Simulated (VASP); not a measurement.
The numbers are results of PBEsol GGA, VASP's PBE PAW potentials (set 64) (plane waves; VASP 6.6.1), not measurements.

Gaps are without spin-orbit coupling.

```json
{
  "volume_per_atom": "28.37 Å³/atom",
  "band gap (over mesh and band path)": "0.17 eV",
  "smallest direct gap (over mesh and band path)": "0.17 eV"
}
```

Task: Which relaxed crystal gives these values?
A. SnO2, P4_2/mnm (136)
B. Rb2PdSe2, Immm (71)
C. PbSe, Fm-3m (225)
D. Cs2O2, Immm (71)

Result: C, PbSe, Fm-3m (225)
